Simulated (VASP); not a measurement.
Calculation: HSE06 screened hybrid, VASP's PBE PAW potentials (set 64) (plane waves; VASP).

Input for VASP

### INCAR
```
NELMIN  =  4
LREAL  =  Auto   # projection in real space or not
PRECFOCK  =  Fast
MAGMOM  =  63*0.0317
ISYM  =  0
AEXX  =  0.25
NUPDOWN  =  2
EDIFF  =  1E-5   # SCF stop (eV)
LHFCALC  =  .TRUE.
SIGMA  =  0.05
LWAVE  =  .FALSE.
PREC  =  Normal
NELECT  =  250.0
HFSCREEN  =  0.2   # 1/Angstrom
ISIF  =  0
GGA  =  PE   # PBE
SYSTEM  =  BSi62
NELM  =  50
ISMEAR  =  0   # Gaussian
ISPIN  =  2   # spin-polarised
LASPH  =  .TRUE.   # aspherical one-centre terms
LORBIT  =  10
LCHARG  =  .FALSE.
ALGO  =  Normal
ENCUT  =  400   # plane-wave cut-off (eV)
```

File POSCAR:
```
BSi62
1
   10.9370747004     0.0000000000     0.0000000000
    0.0000000000    10.9370747004     0.0000000000
    0.0000000000     0.0000000000    10.9370747004
Si B
62 1
Direct
  0.5003110296   0.9987166689   0.9987619340
  0.6254925009   0.1243981793   0.1241161183
  0.7501557562   0.2485859249   0.9987042456
  0.8759629689   0.3735105615   0.1244714127
  0.7499663952   0.9995603148   0.2496457328
  0.8761057896   0.1247461186   0.3745670022
  0.0002556488   0.9993529489   0.9994985751
  0.1262949078   0.1244426092   0.1243650529
  0.2508759093   0.2500691759   0.9996989917
  0.3759647710   0.3747354739   0.1259331365
  0.4998167926   0.4987784682   0.9992619428
  0.6237167230   0.6213305596   0.1281342560
  0.7502295959   0.7481314159   0.0009201761
  0.8750430044   0.8747175263   0.1253955043
  0.2515991397   0.0004274386   0.2502841453
  0.3776297435   0.1276319914   0.3748820450
  0.5024585797   0.2502261488   0.2475543137
  0.7527030539   0.4974410848   0.2484963987
  0.8727892769   0.6221225299   0.3764701920
  0.5008291918   0.9999298423   0.4985836808
  0.6249461101   0.1284560033   0.6214547014
  0.7533094679   0.2507352596   0.4974353712
  0.8743523440   0.3750602631   0.6241333160
  0.7498562356   0.0007246603   0.7480118470
  0.8755657000   0.1248112503   0.8741704477
  0.0011593910   0.5006608074   0.9988204760
  0.1269516919   0.6241360408   0.1272269644
  0.2501526740   0.7501935078   0.0009177340
  0.3766237373   0.8736841699   0.1273063513
  0.0014142836   0.2483781199   0.2490532918
  0.1260772727   0.3753228278   0.3750096285
  0.2543879622   0.4999794770   0.2539746344
  0.3854168630   0.6146245791   0.3887861691
  0.4994120822   0.7450876214   0.2544560357
  0.6257704004   0.8744191020   0.3748569612
  0.0011833547   0.9986941663   0.4999784349
  0.1269730325   0.1271020669   0.6239116703
  0.2545273059   0.2538820476   0.5000309554
  0.3851385843   0.3888286762   0.6151341903
  0.6115401593   0.6145202743   0.6148545826
  0.7452208657   0.7451431232   0.5004333288
  0.8728915997   0.8736824811   0.6236422246
  0.2502256933   0.0009241642   0.7498915977
  0.3765750436   0.1271521767   0.8734109485
  0.4997224536   0.2540107711   0.7450724668
  0.6256824300   0.3752675383   0.8743008908
  0.7457107840   0.5000641176   0.7454514231
  0.8730181750   0.6240699931   0.8734196843
  0.9993204145   0.7483397648   0.2497766254
  0.1263498281   0.8731855504   0.3749539942
  0.0008899315   0.4992984661   0.5001484367
  0.1251772414   0.6262251445   0.6256381766
  0.2521456374   0.7484912713   0.5006263285
  0.3753320854   0.8761485365   0.6253723313
  0.0002689021   0.2499331461   0.7491624125
  0.1263405264   0.3746750404   0.8737157752
  0.2515533883   0.5012326498   0.7485650814
  0.3750478208   0.6261172700   0.8754972232
  0.4996473981   0.7482602313   0.7478893704
  0.6250035706   0.8732124635   0.8736318400
  0.9989666174   0.7502622637   0.7498425234
  0.1252196958   0.8752798535   0.8750790123
  0.4725604663   0.5274360801   0.5275456845
```

File KPOINTS:
```
K-points
0
gamma
  1 1 1
0 0 0
```

POTCAR, in this order: Si B (PBE.64 set). Program: vasp_gam. Read from the step before: WAVECAR.

Output

File OSZICAR:
```
       N       E                     dE             d eps       ncg     rms          rms(c)
DAV:   1    -0.392792230382E+03   -0.39279E+03   -0.12408E+01   632   0.801E+00    0.189E+01
DAV:   2    -0.392914660971E+03   -0.12243E+00   -0.38468E-01   708   0.131E+00    0.124E+01
DAV:   3    -0.392906434868E+03    0.82261E-02   -0.57132E-02   692   0.405E-01    0.735E+00
DAV:   4    -0.392903618721E+03    0.28161E-02   -0.15045E-02   692   0.171E-01    0.426E+00
DAV:   5    -0.392902481338E+03    0.11374E-02   -0.50159E-03   724   0.948E-02    0.245E+00
DAV:   6    -0.392902374389E+03    0.10695E-03   -0.28770E-03   692   0.714E-02    0.139E+00
DAV:   7    -0.392902539253E+03   -0.16486E-03   -0.14844E-03   716   0.443E-02    0.791E-01
DAV:   8    -0.392902688200E+03   -0.14895E-03   -0.82480E-04   716   0.304E-02    0.451E-01
DAV:   9    -0.392902800819E+03   -0.11262E-03   -0.48544E-04   708   0.222E-02    0.256E-01
DAV:  10    -0.392902875820E+03   -0.75001E-04   -0.27477E-04   668   0.159E-02    0.146E-01
DAV:  11    -0.392902922719E+03   -0.46900E-04   -0.16085E-04   620   0.120E-02    0.840E-02
DAV:  12    -0.392902951874E+03   -0.29155E-04   -0.98442E-05   580   0.956E-03    0.482E-02
DAV:  13    -0.392902969943E+03   -0.18069E-04   -0.61844E-05   540   0.761E-03    0.281E-02
DAV:  14    -0.392902981201E+03   -0.11258E-04   -0.39331E-05   444   0.617E-03    0.169E-02
DAV:  15    -0.392902988291E+03   -0.70894E-05   -0.25745E-05   428   0.511E-03
   1 F= -.39290299E+03 E0= -.39290298E+03  d E =-.123005E-04  mag=     2.0000
```

File OUTCAR:
```
------------------------ aborting loop because EDIFF is reached ----------------------------------------
  volume of cell :     1308.29
      direct lattice vectors                 reciprocal lattice vectors
    10.937074700  0.000000000  0.000000000     0.091432127  0.000000000  0.000000000
     0.000000000 10.937074700  0.000000000     0.000000000  0.091432127  0.000000000
     0.000000000  0.000000000 10.937074700     0.000000000  0.000000000  0.091432127
 POSITION                                       TOTAL-FORCE (eV/Angst)
 -----------------------------------------------------------------------------------
      5.47194     10.92304     10.92353        -0.007949     -0.032698     -0.009017
      6.84106      1.36055      1.35747         0.095918      0.031782     -0.000517
      8.20451      2.71880     10.92290        -0.055843     -0.078471     -0.045394
      9.58047      4.08511      1.36135         0.035266     -0.011825      0.038538
      8.20244     10.93227      2.73039        -0.050774     -0.067910     -0.048788
      9.58203      1.36436      4.09667         0.055670      0.068138      0.025677
      0.00280     10.93000     10.93159        -0.065139     -0.046984     -0.015871
      1.38130      1.36104      1.36019         0.062161      0.044704      0.014668
      2.74385      2.73503     10.93378        -0.027292     -0.003711     -0.034846
      4.11195      4.09851      1.37734         0.013056      0.011960     -0.017152
      5.46653      5.45518     10.92900        -0.073739     -0.054053     -0.044299
      6.82164      6.79554      1.40141        -0.033177      0.039453      0.042947
      8.20532      8.18237      0.01006         0.012107     -0.053245     -0.027262
      9.57041      9.56685      1.37146         0.035170      0.029462      0.037621
      2.75176      0.00467      2.73738        -0.025977     -0.055978     -0.042032
      4.13016      1.39592      4.10011         0.035176      0.027137      0.088544
      5.49543      2.73674      2.70752        -0.132190     -0.012582     -0.159450
      8.23237      5.44055      2.71782         0.087253      0.011420     -0.091085
      9.54576      6.80420      4.11748         0.030234      0.022437      0.078895
      5.47761     10.93631      5.45305        -0.070245     -0.051792     -0.028523
      6.83508      1.40493      6.79690         0.003760      0.062842      0.045795
      8.23900      2.74231      5.44049         0.126091      0.005426      0.048641
      9.56286      4.10206      6.82619         0.060350     -0.019078      0.040290
      8.20123      0.00793      8.18106        -0.014451     -0.047418     -0.040810
      9.57613      1.36507      9.56087         0.057365      0.052483      0.019017
      0.01268      5.47576     10.92417        -0.045342     -0.025528     -0.030214
      1.38848      6.82622      1.39149         0.048579      0.068772      0.032757
      2.73594      8.20492      0.01004        -0.042254     -0.055751     -0.027886
      4.11916      9.55555      1.39236         0.010223      0.036929      0.018534
      0.01547      2.71653      2.72391        -0.031789     -0.090389     -0.042020
      1.37892      4.10493      4.10151         0.068992      0.080258      0.043180
      2.78226      5.46831      2.77774        -0.068350     -0.080139     -0.028403
      4.21533      6.72219      4.25218        -0.067944      0.163993     -0.095014
      5.46211      8.14908      2.78300        -0.017494     -0.057535     -0.011033
      6.84410      9.56359      4.09984         0.065604      0.058256      0.047471
      0.01294     10.92279      5.46830        -0.048332     -0.041119     -0.039367
      1.38871      1.39012      6.82377         0.051669      0.046074      0.057399
      2.78378      2.77673      5.46888        -0.065977     -0.054930     -0.056779
      4.21229      4.25265      6.72777        -0.064279     -0.061101      0.148604
      6.68846      6.72105      6.72471         0.197029      0.146002      0.134383
      8.15054      8.14969      5.47328        -0.083381     -0.028515     -0.060424
      9.54688      9.55553      6.82082         0.041496      0.051076      0.043117
      2.73674      0.01011      8.20162        -0.037938     -0.045178     -0.048928
      4.11863      1.39067      9.55256         0.005493      0.046706      0.018816
      5.46550      2.77813      8.14891        -0.018560     -0.059592     -0.033069
      6.84314      4.10433      9.56229         0.066381      0.079197      0.025777
      8.15589      5.46924      8.15306        -0.071381     -0.087033     -0.013846
      9.54826      6.82550      9.55266         0.035014      0.064159      0.041101
     10.92964      8.18465      2.73183        -0.035717     -0.043882     -0.063440
      1.38190      9.55010      4.10090         0.034713      0.036378      0.032361
      0.00973      5.46086      5.47016        -0.025855     -0.055468     -0.014375
      1.36907      6.84907      6.84265         0.038266      0.063157      0.029039
      2.75774      8.18630      5.47539        -0.038138     -0.049272      0.013041
      4.10504      9.58250      6.83974         0.054427      0.062298      0.030127
      0.00294      2.73354      8.19365        -0.041171     -0.011009     -0.038378
      1.38180      4.09785      9.55589         0.034310     -0.016263      0.032155
      2.75126      5.48202      8.18711        -0.044707     -0.003131     -0.030482
      4.10193      6.84789      9.57538         0.059404      0.061166      0.044828
      5.46468      8.18378      8.17972        -0.092104     -0.044725     -0.035010
      6.83571      9.55039      9.55498         0.016854      0.033570      0.024989
     10.92577      8.20567      8.20108        -0.044425     -0.056765     -0.035045
      1.36954      9.57300      9.57080         0.052990      0.043491      0.026658
      5.16843      5.76861      5.76981        -0.049108     -0.045653     -0.016215
 -----------------------------------------------------------------------------------
    total drift:                                0.011727      0.001052      0.021233
  FREE ENERGIE OF THE ION-ELECTRON SYSTEM (eV)
  ---------------------------------------------------
  free  energy   TOTEN  =      -392.9029882906 eV

  energy  without entropy=     -392.9029759901  energy(sigma->0) =     -392.90298214

  exchange ACFDT corr.  =         0.00000000  see jH, gK, PRB 81, 115126

 total charge

# of ion       s       p       d       tot
------------------------------------------
    1        0.752   0.943   0.000   1.695
    2        0.750   0.952   0.000   1.703
    3        0.750   0.957   0.000   1.707
    4        0.753   0.948   0.000   1.701
    5        0.749   0.958   0.000   1.707
    6        0.752   0.949   0.000   1.701
    7        0.750   0.956   0.000   1.705
    8        0.748   0.958   0.000   1.706
    9        0.751   0.953   0.000   1.705
   10        0.749   0.956   0.000   1.705
   11        0.750   0.957   0.000   1.706
   12        0.753   0.943   0.000   1.696
   13        0.756   0.937   0.000   1.693
   14        0.749   0.957   0.000   1.705
   15        0.753   0.946   0.000   1.699
   16        0.751   0.944   0.000   1.696
   17        0.789   0.878   0.000   1.666
   18        0.790   0.854   0.000   1.645
   19        0.751   0.949   0.000   1.701
   20        0.750   0.957   0.000   1.706
   21        0.753   0.939   0.000   1.692
   22        0.789   0.875   0.000   1.664
   23        0.749   0.957   0.000   1.706
   24        0.755   0.940   0.000   1.695
   25        0.748   0.958   0.000   1.706
...
```
(Selected blocks of OUTCAR.)

OUTCAR:
```
 val. band max:        5.4914836493   @ k =   0.0000   0.0000   0.0000

 cond. band min:       5.0843861743   @ k =   0.0000   0.0000   0.0000


 Fermi energy:         5.7384710911

 spin component 1

 k-point     1 :       0.0000    0.0000    0.0000
  band No.  band energies     occupation
      1      -8.0470      1.00000
      2      -6.9500      1.00000
      3      -6.9090      1.00000
      4      -6.9048      1.00000
      5      -6.8895      1.00000
      6      -6.8772      1.00000
      7      -6.7283      1.00000
      8      -5.9407      1.00000
      9      -5.8818      1.00000
     10      -5.8795      1.00000
     11      -5.8672      1.00000
     12      -5.8650      1.00000
     13      -5.8501      1.00000
     14      -5.8432      1.00000
     15      -5.8338      1.00000
     16      -5.8299      1.00000
     17      -5.8267      1.00000
     18      -5.8181      1.00000
     19      -5.6656      1.00000
     20      -5.5417      1.00000
     21      -5.5411      1.00000
     22      -5.5277      1.00000
     23      -4.8844      1.00000
     24      -3.5751      1.00000
     25      -3.5637      1.00000
     26      -3.5424      1.00000
     27      -3.5322      1.00000
     28      -3.5252      1.00000
     29      -3.5107      1.00000
     30      -3.4159      1.00000
     31      -3.4125      1.00000
     32      -3.4025      1.00000
     33      -3.3909      1.00000
     34      -3.3873      1.00000
     35      -3.3695      1.00000
     36      -3.3661      1.00000
     37      -3.3420      1.00000
     38      -3.3135      1.00000
     39      -3.3052      1.00000
     40      -3.2829      1.00000
     41      -2.6984      1.00000
     42      -2.5106      1.00000
     43      -2.4806      1.00000
     44      -2.4274      1.00000
     45      -1.7148      1.00000
     46      -1.0403      1.00000
     47      -1.0378      1.00000
     48      -0.9965      1.00000
     49      -0.9843      1.00000
...
```

The cell is charged, with a uniform compensating background. NUPDOWN holds the moment at 2 μB (a triplet). The lowest empty spin-down level (5.08 eV) lies below the highest filled spin-up level (5.49 eV), so the "band max" and "band min" lines give no gap, and this may be an excited state: a singlet should be run and compared. The supercell is sampled at Γ alone, which is coarse: total energies, pressure and levels can be off, energies of defects by several tenths of an eV.

The cell is a supercell with a defect, built from Si (diamond): B_Si-vac_Si, charge +1. The cell's shape comes from a PBE relaxation.
